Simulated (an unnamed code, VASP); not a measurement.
**Al36H38O19 in two plane-wave programs**

Wanted: the spread between two codes on one cell, functional and k mesh. Of the first pair: The structure shown is frame 30 of the unnamed code's trajectory.

Main program and level: unnamed code; plane waves, with VASP 6.6.1 beside it; PBE with D4.

**1. The starting structure**

The cell holds 93 atoms: 36 Al, 19 O and 38 H. Cell: a = 12.150 Å, b = 8.591 Å, c = 21.057 Å, α = 90.0°, β = 90.0°, γ = 90.0°. It derives from Al (Al(110), 4 layers of 3 x 3 atoms, a = 4.05 A). Vacuum lies along c.

**2. The unnamed code: dynamics, PBE with D4**

The unnamed code runs on its default PAW (the set named soft_2) files.

One frame of this run of dynamics is then solved in both programs, so the motion causes no difference.

input.yaml

```yaml
crystal:
  lattice:
    - [12.15, 0.0, 0.0]
    - [0.0, 8.59135, 0.0]
    - [0.0, 0.0, 21.05708]
  atoms:
    - { symbol: Al, position: [0.16667, 0.16667, 0.0] }
    - { symbol: Al, position: [0.5, 0.16667, 0.0] }
    - { symbol: Al, position: [0.83333, 0.16667, 0.0] }
    - { symbol: Al, position: [0.16667, 0.5, 0.0] }
    - { symbol: Al, position: [0.5, 0.5, 0.0] }
    - { symbol: Al, position: [0.83333, 0.5, 0.0] }
    - { symbol: Al, position: [0.16667, 0.83334, 0.0] }
    - { symbol: Al, position: [0.5, 0.83334, 0.0] }
    - { symbol: Al, position: [0.83333, 0.83334, 0.0] }
    - { symbol: Al, position: [0.0, 0.0, 0.068] }
    - { symbol: Al, position: [0.33333, 0.0, 0.068] }
    - { symbol: Al, position: [0.66667, 0.0, 0.068] }
    - { symbol: Al, position: [0.0, 0.33334, 0.068] }
    - { symbol: Al, position: [0.33333, 0.33334, 0.068] }
    - { symbol: Al, position: [0.66667, 0.33334, 0.068] }
    - { symbol: Al, position: [0.0, 0.66667, 0.068] }
    - { symbol: Al, position: [0.33333, 0.66667, 0.068] }
    - { symbol: Al, position: [0.66667, 0.66667, 0.068] }
    - { symbol: Al, position: [0.16667, 0.16667, 0.136] }
    - { symbol: Al, position: [0.5, 0.16667, 0.136] }
    - { symbol: Al, position: [0.83333, 0.16667, 0.136] }
    - { symbol: Al, position: [0.16667, 0.5, 0.136] }
    - { symbol: Al, position: [0.5, 0.5, 0.136] }
    - { symbol: Al, position: [0.83333, 0.5, 0.136] }
    - { symbol: Al, position: [0.16667, 0.83334, 0.136] }
    - { symbol: Al, position: [0.5, 0.83334, 0.136] }
    - { symbol: Al, position: [0.83333, 0.83334, 0.136] }
    - { symbol: Al, position: [0.0, 0.0, 0.204] }
    - { symbol: Al, position: [0.33333, 0.0, 0.204] }
    - { symbol: Al, position: [0.66667, 0.0, 0.204] }
[... 57 atom lines left out ...]
    - { symbol: O, position: [0.82626, 0.89681, 0.31326] }
    - { symbol: H, position: [0.88471, 0.82863, 0.3318] }
    - { symbol: H, position: [0.86139, 0.98592, 0.2904] }
    - { symbol: O, position: [0.59492, 0.87912, 0.49958] }
    - { symbol: H, position: [0.61084, 0.95649, 0.46532] }
    - { symbol: H, position: [0.60011, 0.9313, 0.54193] }
kpoints:
  mp_grid: { grid: [1, 1, 1] }
hamiltonian:
  xc: pbe
  dispersion: d4
scf:
  occupations: { method: gaussian, width: 0.05 }
output:
  forces: true
md:
  timestep: 0.5
  n_steps: 91
  ensemble: nvt_langevin
  temperature: 330
  initial_velocities: maxwell_boltzmann
  seed: 3384
```

Command:

```console
$ dft run input.yaml --threads 8 --pin off --max-ram 15872MiB --backend cpu --events-out ev --progress --plain --runs-dir out
```

Numbers of over 12 decimals in the logs are rounded to 6 here.

What it wrote:

```text
Warning: md: disabling space-group detection — thermal motion breaks the input geometry's symmetry, so no spatial operation reduces the k-mesh or symmetrises the density; time reversal is kept, so that k and −k are solved as one point where they differ and the mesh holds both, and exact exchange and, on two spinor components, a DFT+U term hold to it where the run has them: on two components no moment then forms, and  [...]
Engine: dft, aarch64-unknown-linux-gnu
Pseudopotentials: kind: paw
Pseudopotential: Al, paw, valence charge 3, recommended cutoff 420 eV (normal), Al.paw
Pseudopotential: O, paw, valence charge 6, recommended cutoff 420 eV (normal), O.paw
Pseudopotential: H, paw, valence charge 1, recommended cutoff 420 eV (normal), H.paw
Functional definition: PBE
  parameter kappa = 0.804
  parameter beta = 0.066725
  exchange = pbe_x(kappa = kappa, mu = beta*pi^2/3)
  correlation = pbe_c(beta = beta)
Crystal: 93 atoms, lattice volume = 2198.041 Å³
Basis set: ecut = 420 eV, 42987 PW (Γ), exchange–correlation on 180×120×288 points (8 copies of the dense FFT grid, shifted against one another)
Bands: 223, of which v1, the nominal top of the filled ones, is band 130 counted from 1 (129 counted from 0)
Symmetry: 1 space group operations
k-points: 1
Non-local potential: Al, projectors of the file, l = 0: 2, l = 1: 2, l = 2: 1
Non-local potential: O, projectors of the file, l = 0: 2, l = 1: 2, l = 2: 1
Non-local potential: H, projectors of the file, l = 0: 2, l = 1: 1
PAW form: soft (Blöchl's): semilocal exchange-correlation on the pseudo side does not see the compensation charge
PAW one-centre angular grid: Al, 110 points (default); XC on 64 Gauss nodes
PAW one-centre angular grid: O, 110 points (default); XC on 64 Gauss nodes
PAW one-centre angular grid: H, 110 points (default); XC on 64 Gauss nodes
Initial density: superposition of atomic densities (neutral atoms: chi_scale 0, normalization atom), corrected by the library's trained network
Initial wavefunctions: pseudopotential atomic-orbital guess
Functional: x = pbe(κ = 0.804, μ = 0.219515), c = pbe(β = 0.066725)
SCF iter   1: F=—  HF=-30733.729913 eV  |F-HF|=—  |Δ(HF+E_count)|=         —  Δρ=4.10e-3  dr2=3.61e0  ethr=1.77e-3  ⟨swp⟩=8.0  Hψ=1188  notcnv=0  defer=51
preconditioner: auto → Resta (q_TF=auto, 1.912 Å⁻¹)  ε∞=2.7  [insulator: Δε(μ)=0.270 eV  Ē_g=8.975 eV  σ=0.050 eV  W_gap=1.00  n_scr=262 (ndim 8)  ℏωp=11.8 eV  f_vac=0.421  D(μ)=0.04/eV (n_scr^D=0)  ε∞_Penn≈2.7  vacuum switching on, ρ_ref=5.8e-3 e/Å³]
SCF iter   2: F=—  HF=-30733.150338 eV  |F-HF|=—  |Δ(HF+E_count)|=   5.80e-1  Δρ=1.99e-3  dr2=8.64e-1  ethr=1.39e-3  ⟨swp⟩=3.0  Hψ=286  notcnv=0  defer=86
SCF iter   3: F=—  HF=-30733.196601 eV  |F-HF|=—  |Δ(HF+E_count)|=   4.63e-2  Δρ=2.10e-3  dr2=2.32e0  ethr=3.32e-4  ⟨swp⟩=2.0  Hψ=182  notcnv=0  defer=86  recentre
SCF iter   4: F=—  HF=-30733.097247 eV  |F-HF|=—  |Δ(HF+E_count)|=   9.94e-2  Δρ=1.26e-3  dr2=4.00e-1  ethr=3.32e-4  ⟨swp⟩=1.0  Hψ=257  notcnv=0  defer=86
SCF iter   5: F=—  HF=-30733.082393 eV  |F-HF|=—  |Δ(HF+E_count)|=   1.49e-2  Δρ=8.27e-4  dr2=2.22e-1  ethr=1.54e-4  ⟨swp⟩=2.0  Hψ=164  notcnv=0  defer=86
SCF iter   6: F=—  HF=-30733.068497 eV  |F-HF|=—  |Δ(HF+E_count)|=   1.39e-2  Δρ=2.74e-4  dr2=3.34e-3  ethr=8.55e-5  ⟨swp⟩=2.0  Hψ=163  notcnv=0  defer=86
SCF iter   7: F=—  HF=-30733.068712 eV  |F-HF|=—  |Δ(HF+E_count)|=   2.15e-4  Δρ=1.31e-4  dr2=6.67e-4  ethr=1.28e-6  ⟨swp⟩=2.0  Hψ=226  notcnv=0  defer=86
SCF iter   8: F=—  HF=-30733.068845 eV  |F-HF|=—  |Δ(HF+E_count)|=   1.33e-4  Δρ=6.81e-5  dr2=1.20e-3  ethr=2.57e-7  ⟨swp⟩=3.0  Hψ=286  notcnv=0  defer=86
SCF iter   9: F=—  HF=-30733.068799 eV  |F-HF|=—  |Δ(HF+E_count)|=   4.67e-5  Δρ=3.50e-5  dr2=1.71e-4  ethr=2.57e-7  ⟨swp⟩=2.0  Hψ=174  notcnv=0  defer=86
SCF iter  10: F=—  HF=-30733.068804 eV  |F-HF|=—  |Δ(HF+E_count)|=   5.29e-6  Δρ=1.79e-5  dr2=1.41e-5  ethr=6.59e-8  ⟨swp⟩=2.0  Hψ=150  notcnv=0  defer=86
SCF iter  11: F=—  HF=-30733.070172 eV  |F-HF|=—  |Δ(HF+E_count)|=   1.37e-3  Δρ=7.49e-6  dr2=1.91e-6  ethr=5.41e-9  ⟨swp⟩=2.0  Hψ=333  notcnv=0  defer=86
SCF iter  12: F=—  HF=-30733.070173 eV  |F-HF|=—  |Δ(HF+E_count)|=   9.12e-7  Δρ=2.31e-6  dr2=5.37e-7  ethr=7.34e-10  ⟨swp⟩=2.0  Hψ=248  notcnv=0  defer=86
SCF iter  13: F=—  HF=-30733.070173 eV  |F-HF|=—  |Δ(HF+E_count)|=   1.10e-7  Δρ=1.38e-6  dr2=3.39e-7  ethr=2.07e-10  ⟨swp⟩=2.0  Hψ=170  notcnv=0  defer=86
[...]
SCF iter   8: F=-30735.144352 eV  HF=-30735.144352 eV  |F-HF|=2.43e-8  |Δ(HF+E_count)|=  4.95e-10  Δρ=1.06e-6  dr2=4.37e-8  ethr=3.58e-11  ⟨swp⟩=5.0  Hψ=647  notcnv=0
SCF 92 converged in 8 iterations: F = -30735.144352 eV  dr2 = 4.37e-8
md step    91: t =    45.50 fs  T =   404.1 K  F+E_penalty+E_count = -30735.14435222 eV  E_kin = 4.858070 eV  (8 SCF iters, 3 dispersion substeps)
NSCF: frozen V_eff on 1 k-points
the band table was solved once a step of the walk had ended and its energy, with any forces and stress, was formed, with the checks that follow a solve (1039 applications of the Hamiltonian). They found nothing against the state; the energy, forces and stress were not computed again (output.eigenvalues in the input reference)
SCF converged after 8 iterations
Free energy (F): -30735.144352 eV
Harris-Foulkes:  -30735.144352 eV  (|F-HF|=2.43e-8)
Internal energy: -30735.128772 eV  (E = F + TS)
E sigma→0 (E₀):  -30735.136562 eV
Entropy (-TS):   -0.015580 eV (-0.168 meV/atom)
Fermi energy:    0.312440 eV
--- Per-component energies (eV) ---
  E_band       = -1864.474894
  E_kinetic    = 4654.977832
  E_local      = -61224.208579  (includes V_loc(G=0)·N_el)
  E_nonlocal   = 1364.365409
  E_hartree    = 28709.050344
  E_xc         = -3139.611522
  E_vxc        = -3225.153394  (∫ρ·V_xc dr)
  E_paw        = -19863.107363  (= ΣΔE_a)
  E_vpaw       = -852.569903  (= ΣTr[D̂ρ^β])
  E_aug_tail   = 0.001878  (compensation charges beyond the density's cutoff)
  E_ewald      = 18774.055495
  E_disp       = -10.652266  (pairwise vdW)
  E_smearing   = -0.015580  (= −TS)
  E_closure    = -0.000000  (closes the sum)
  Σ components = -30735.144352   (vs F -30735.144352, Δ=0.00e0)
--- Forces (eV/Å), atoms counted from 1 ---
  atom   1  Al    -0.16539450    -0.14465615    -0.36723233
  atom   2  Al     0.17255259     0.20472440    -0.07080033
  atom   3  Al    -0.35601506     0.03507541    -0.31383271
  atom   4  Al    -0.18867440    -0.02581518    -0.25115070
  atom   5  Al     0.18391015    -0.31881532    -0.33760417
  atom   6  Al     0.03640851    -0.19496785    -0.24330683
  atom   7  Al    -0.53744379     0.02170302    -0.67624043
  atom   8  Al    -0.05452795    -0.04864805    -0.08395627
  atom   9  Al    -0.17444681    -0.13834003    -1.23369404
  atom  10  Al     0.04494761    -0.13052898    -0.95937398
  atom  11  Al     0.13444159     0.32049626     0.50318902
  atom  12  Al    -0.14667895    -0.22622590    -0.00972048
  atom  13  Al    -0.44962688     0.12196585    -0.79677825
  atom  14  Al     0.35987954    -0.11576452    -0.46422120
  atom  15  Al     0.28862307     0.38182102    -0.28818245
  atom  16  Al     0.00649906    -0.06964457    -1.12639418
  atom  17  Al     0.19743391     0.19041491    -1.30480746
  atom  18  Al     0.20272035     0.04027781     0.16256502
  atom  19  Al     0.40561438    -0.24841211     0.19319845
  atom  20  Al     0.07292883     0.06213014     0.10071863
  atom  21  Al    -0.01425348    -0.32515649     0.40116812
  atom  22  Al     0.63864512     0.65327627     0.37825153
  atom  23  Al    -0.85370977    -0.27101640     0.01361916
  atom  24  Al    -1.44874091     1.01603469    -0.23805216
[...]
atom  86  H      0.00903433     0.19454466     0.66537641
  atom  87  H     -0.63298538    -0.39039490    -0.69452989
  atom  88  O      0.87343982     0.18998496    -0.65399126
  atom  89  H     -1.02504624    -0.10838797    -0.19430659
  atom  90  H     -0.02781893    -0.46842796     0.83550634
  atom  91  O      0.33056198    -0.58918336     1.45100369
  atom  92  H      0.40107673     0.18961668    -0.45551531
  atom  93  H     -0.81141492     0.08700563    -1.17723086
  max |Σ_I F_I| component: 2.34e-4 eV/Å
--- Band table (eV) ---
  k-point 0: bands = [... 126 lower, -0.3696, -0.2538, 0.1228, 0.2557, 0.3692, 0.7928, 0.8244, 0.9452, ... 89 higher]
--- MD trajectory: 91 steps, t = 0.0 → 45.5 fs ---
  final state: T = 404.1 K   F+E_penalty+E_count = -30735.14435222 eV   E_kin = 4.858070 eV
```

The job ended after 6.7 min (8 threads of Arm Neoverse V2, shared host; peak memory 2 GiB).

**3. VASP: single point, PBE with D4, pair 1**

The same cell, functional, mesh and smearing now go to VASP, with its own data sets.

Lines of VASP's logs that name or quote its potential files are left out.

INCAR

```
SYSTEM = Al36H38O19
PREC = Accurate
ENCUT = 520
EDIFF = 1E-06
NELM = 120
ISMEAR = 0
SIGMA = 0.05
LREAL = Auto
ALGO = Normal
GGA = PE
IVDW = 13
NBANDS = 200
LORBIT = 11
LWAVE = .FALSE.
LCHARG = .FALSE.
ISIF = 2
LASPH = .TRUE.
GGA_COMPAT = .FALSE.
EFERMI = MIDGAP
NCORE = 2
```

POSCAR

```
Al36H38O19
1.0
   12.1500000000      0.0000000000      0.0000000000
    0.0000000000      8.5913500000      0.0000000000
    0.0000000000      0.0000000000     21.0570800000
Al O H
36 19 38
Direct
    0.1682139918      0.1689955595      0.0018806026
    0.4957942387      0.1712885635      0.9991166866
    0.8391275720      0.1649216945      0.0002516968
    0.1711193416      0.5007012868      0.9993446385
    0.4969794239      0.5057761586      0.0011825001
    0.8344362140      0.5055899247      0.0022415264
    0.1698189300      0.8324419329      0.0011540062
    0.4975884774      0.8347000180      0.0018046187
    0.8379259259      0.8477014672      0.0050719283
    0.9994567901      0.0008147730      0.0697580101
    0.3331604938      0.9954605504      0.0624255595
    0.6688724280      0.0083106846      0.0634180998
    0.0017037037      0.3372229044      0.0678441645
    0.3284938272      0.3326252568      0.0695775483
    0.6621069959      0.3291682914      0.0686657409
    0.0020246914      0.6667287446      0.0704133717
    0.3310370370      0.6674969592      0.0708217854
    0.6671769547      0.6729442986      0.0662200077
    0.1609300412      0.1665046820      0.1368423352
    0.5014403292      0.1716959500      0.1349569836
    0.8282222222      0.1658063052      0.1333850657
    0.1603292181      0.4943111385      0.1333518228
    0.5059176955      0.5021795178      0.1368850762
    0.8408148148      0.4900743189      0.1365953874
    0.1629218107      0.8313478091      0.1333375758
    0.4920823045      0.8359454568      0.1401903778
    0.8356707819      0.8267501615      0.1363864315
    0.9934403292      0.0051912680      0.2020745516
    0.3356707819      0.0013385556      0.2007495816
    0.6669794239      0.9997788473      0.1994008666
[... 57 atom lines left out ...]
    0.2563209877      0.5724595087      0.4433093287
    0.2208230453      0.4775035355      0.3819570425
    0.8918600823      0.8652656451      0.3346522880
    0.8414567901      0.9756324675      0.2818291995
    0.6045020576      0.9295046762      0.4620773631
    0.6340411523      0.9398057348      0.5278319691
```

KPOINTS

```
Automatic mesh
0
Gamma
1 1 1
0 0 0
```

The projector-augmented-wave data sets are Al, O and H (PBE family, release 64).

Command:

```console
$ mpirun -np 8 vasp_gam
```

What it wrote:

```text
[banner, memory and clock lines left out]
running    8 mpi-ranks, on    1 nodes
[...]
LDA part: xc-table for (Slater+PW92), standard interpolation
 POSCAR, INCAR and KPOINTS ok, starting setup
[...]
entering main loop
       N       E                     dE             d eps       ncg     rms          rms(c)
DAV:   1     0.179895155686E+04    0.17990E+04   -0.11066E+05   408   0.108E+03
DAV:   2    -0.130360210379E+03   -0.19293E+04   -0.17925E+04   504   0.235E+02
DAV:   3    -0.421876987111E+03   -0.29152E+03   -0.28821E+03   480   0.930E+01
DAV:   4    -0.430967163637E+03   -0.90902E+01   -0.90704E+01   456   0.186E+01
[...]
DAV:  27    -0.394084839908E+03   -0.49374E-05   -0.24446E-07   328   0.104E-03    0.568E-04
DAV:  28    -0.394084842382E+03   -0.24742E-05   -0.23247E-07   320   0.930E-04    0.531E-04
DAV:  29    -0.394084842796E+03   -0.41417E-06   -0.47368E-08   352   0.638E-04
   1 F= -.40460078E+03 E0= -.40460068E+03  d E =-.194614E-03
```

Parts of OUTCAR (step 3):

```text
  FREE ENERGIE OF THE ION-ELECTRON SYSTEM (eV)
  ---------------------------------------------------
  free  energy   TOTEN  =      -404.6007758939 eV

  energy  without entropy=     -404.6005812797  energy(sigma->0) =     -404.60067859
```

**4. Comparison**

Known differences besides the potentials themselves: the cutoff is 420 eV in the unnamed code and 520 eV in VASP (PREC = Accurate, projectors in real space). Total energies have different zeros and are not compared.

Forces on 7 of the 93 atoms, those with the largest forces and the largest differences (eV/Å; atoms numbered as in POSCAR):

```tsv
atom	unnamed code x, y, z	VASP x, y, z
Al36	0.133, 0.003, -1.942	0.133, 0.003, -1.948
O44	-1.183, 0.085, -1.464	-1.259, 0.066, -1.548
O48	0.040, -1.700, 1.257	0.021, -1.770, 1.275
O54	-0.692, -0.966, 1.609	-0.739, -1.007, 1.660
O55	-1.463, -1.332, -1.849	-1.585, -1.487, -1.915
H72	1.717, -0.794, 0.089	1.868, -0.886, 0.118
H93	1.340, 1.378, 2.096	1.466, 1.504, 2.287
```

The forces differ by 56 meV/Å r.m.s., which is 8.7 % of the r.m.s. force of 0.640 eV/Å (both taken over all components). Where the cell holds vacuum, a pressure given here is an average over it and none of the material.

**5. The unnamed code: dynamics, PBE with D4**

One frame of this run of dynamics is then solved in both programs, so the motion causes no difference.

The structure compared here is frame 61 of the unnamed code's trajectory.

This is the run of step 2 again, met here at its other cell.

**6. VASP: single point, PBE with D4, pair 2**

The same cell, functional, mesh and smearing now go to VASP, with its own data sets.

INCAR is that of step 3.

POSCAR

```
Al36H38O19
1.0
   12.1500000000      0.0000000000      0.0000000000
    0.0000000000      8.5913500000      0.0000000000
    0.0000000000      0.0000000000     21.0570800000
Al O H
36 19 38
Direct
    0.1692921811      0.1710208524      0.0057225408
    0.4913168724      0.1757698150      0.0001567169
    0.8436213992      0.1690421179      0.0021750404
    0.1724691358      0.5022377158      0.0019850806
    0.4919670782      0.5104320043      0.0062116875
    0.8346172840      0.5112933357      0.0069762759
    0.1727983539      0.8328725986      0.0057557838
    0.5000411523      0.8351423234      0.0071044988
    0.8382880658      0.8551391807      0.0135251421
    0.9999917695      0.0050748718      0.0719852895
    0.3320905350      0.9944711832      0.0590015330
    0.6693333333      0.0158531546      0.0598705993
    0.0020493827      0.3388408108      0.0680198774
    0.3248065844      0.3322295099      0.0705036026
    0.6613168724      0.3288307425      0.0686894859
    0.0024938272      0.6713031130      0.0713204300
    0.3278683128      0.6638421203      0.0720612735
    0.6663621399      0.6767737317      0.0663292346
    0.1574732510      0.1675056889      0.1369753071
    0.4997777778      0.1746174932      0.1327059592
    0.8264032922      0.1656317110      0.1299515412
    0.1549711934      0.4904467866      0.1319698648
    0.5125020576      0.5051243402      0.1368185902
    0.8472921811      0.4815541213      0.1370322951
    0.1616707819      0.8302653250      0.1316279370
    0.4889218107      0.8345254238      0.1424129082
    0.8359423868      0.8173104343      0.1365051565
    0.9887572016      0.0078101812      0.1950602838
    0.3363950617      0.0052960245      0.1933933860
    0.6643209877      0.9986032463      0.1914747914
[... 57 atom lines left out ...]
    0.2583703704      0.5787681796      0.4367224705
    0.2123786008      0.4720096376      0.3831680366
    0.8949218107      0.9221135212      0.3344290851
    0.8214814815      0.9730368336      0.2811026030
    0.6141810700      0.9064349607      0.4593324431
    0.6444609053      0.9015812416      0.5326094596
```

KPOINTS is that of step 3.

Command:

```console
$ mpirun -np 8 vasp_gam
```

What it wrote:

```text
[... set-up lines as in an earlier step ...]
 entering main loop
       N       E                     dE             d eps       ncg     rms          rms(c)
DAV:   1     0.179390527610E+04    0.17939E+04   -0.11062E+05   408   0.108E+03
DAV:   2    -0.132072026837E+03   -0.19260E+04   -0.17917E+04   496   0.234E+02
DAV:   3    -0.420358835449E+03   -0.28829E+03   -0.28476E+03   488   0.922E+01
DAV:   4    -0.429556365348E+03   -0.91975E+01   -0.91764E+01   464   0.186E+01
[...]
DAV:  28    -0.394210002200E+03   -0.20350E-05   -0.15148E-07   328   0.813E-04    0.213E-04
DAV:  29    -0.394210003640E+03   -0.14398E-05   -0.19792E-07   328   0.758E-04    0.471E-04
DAV:  30    -0.394210004006E+03   -0.36665E-06   -0.40412E-08   328   0.540E-04
   1 F= -.40479146E+03 E0= -.40479047E+03  d E =-.198141E-02
```

(Part 1 of 2 ends here.)

[Lines on the potential files, build, host, timing and source positions are cut from VASP's logs without a mark.]

[Logs are printed without paths, hosts, clocks, repeated set-up lines and the standing remarks that a program may print on its own settings, such as how far it seeks lower states.]

[Hosts, paths, dates, database ids (printed as entryN), source tags and the programs' standing remarks are cut or masked in the printed files.]

[VASP runs that did not converge can be left out without a line of their own.]
